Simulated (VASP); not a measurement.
OSZICAR of a VASP run on NbN (space group Fm-3m):

File OSZICAR:
```
       N       E                     dE             d eps       ncg     rms          rms(c)
DAV:   1     0.162768327784E+03    0.16277E+03   -0.10537E+04  2184   0.147E+03
DAV:   2    -0.115950725858E+02   -0.17436E+03   -0.16818E+03  2539   0.502E+02
DAV:   3    -0.236100452906E+02   -0.12015E+02   -0.11689E+02  4013   0.102E+02
DAV:   4    -0.239568365914E+02   -0.34679E+00   -0.34527E+00  2600   0.144E+01
DAV:   5    -0.239730366335E+02   -0.16200E-01   -0.16196E-01  3751   0.271E+00    0.129E+01
DAV:   6    -0.206748856210E+02    0.32982E+01   -0.15582E+01  3533   0.385E+01    0.459E+00
DAV:   7    -0.205421776106E+02    0.13271E+00   -0.78704E-01  3148   0.991E+00    0.279E+00
DAV:   8    -0.205311407969E+02    0.11037E-01   -0.17587E-01  2965   0.462E+00    0.881E-01
DAV:   9    -0.205271027409E+02    0.40381E-02   -0.35533E-02  2987   0.195E+00    0.447E-01
DAV:  10    -0.205273301307E+02   -0.22739E-03   -0.22239E-03  3292   0.601E-01    0.166E-01
DAV:  11    -0.205272178670E+02    0.11226E-03   -0.71906E-04  2765   0.270E-01    0.397E-02
DAV:  12    -0.205272158227E+02    0.20443E-05   -0.41185E-05  2902   0.795E-02    0.797E-03
DAV:  13    -0.205272159411E+02   -0.11840E-06   -0.22205E-06  2219   0.215E-02
   1 F= -.21553889E+02 E0= -.21554089E+02  d E =-.215539E+02
       N       E                     dE             d eps       ncg     rms          rms(c)
DAV:   1    -0.205258833861E+02    0.13324E-02   -0.95921E-03  2319   0.145E+00    0.132E-01
DAV:   2    -0.205256581296E+02    0.22526E-03   -0.67485E-04  2755   0.381E-01    0.491E-02
DAV:   3    -0.205256102735E+02    0.47856E-04   -0.26530E-04  3919   0.171E-01    0.205E-02
DAV:   4    -0.205256162385E+02   -0.59650E-05   -0.69192E-06  2759   0.257E-02    0.123E-02
DAV:   5    -0.205256232825E+02   -0.70440E-05   -0.10172E-05  3514   0.178E-02    0.408E-03
DAV:   6    -0.205256243602E+02   -0.10777E-05   -0.48541E-07  1342   0.110E-02    0.245E-03
DAV:   7    -0.205256246057E+02   -0.24541E-06   -0.19046E-07  1177   0.525E-03
   2 F= -.21553865E+02 E0= -.21554065E+02  d E =0.233143E-04
       N       E                     dE             d eps       ncg     rms          rms(c)
DAV:   1    -0.205268900011E+02   -0.12656E-02   -0.47771E-03  2299   0.102E+00    0.939E-02
DAV:   2    -0.205267788404E+02    0.11116E-03   -0.33649E-04  2768   0.268E-01    0.356E-02
DAV:   3    -0.205267543098E+02    0.24531E-04   -0.13485E-04  3975   0.122E-01    0.145E-02
DAV:   4    -0.205267553710E+02   -0.10611E-05   -0.35510E-06  2597   0.189E-02    0.854E-03
DAV:   5    -0.205267556490E+02   -0.27799E-06   -0.52162E-06  3139   0.123E-02
   3 F= -.21553892E+02 E0= -.21554092E+02  d E =-.347067E-05
```

Question: Which electronic solver shows in the log?

Answer: It is blocked Davidson (ALGO = Normal, or the opening steps of other solvers). The INCAR had ALGO = Normal.

Question: Can the final energy be trusted as converged?

Answer: The calculation finished and met its thresholds. It stopped with EDIFF = 1E-6, NELM = 100, NSW = 60 and EDIFFG = -0.01 after 3 ionic steps (PBE GGA with D3 dispersion (Becke-Johnson damping), plane waves, VASP's PBE PAW potentials (set 64)).

The structure comes from a measured NbN entry (Fm-3m) of the Crystallography Open Database, whose conditions weren't checked. This run relaxes it. Symmetry was kept, so distortions that lower it aren't found. The start is the result of an earlier pass. VASP warned that the highest band is occupied, so more bands are needed.
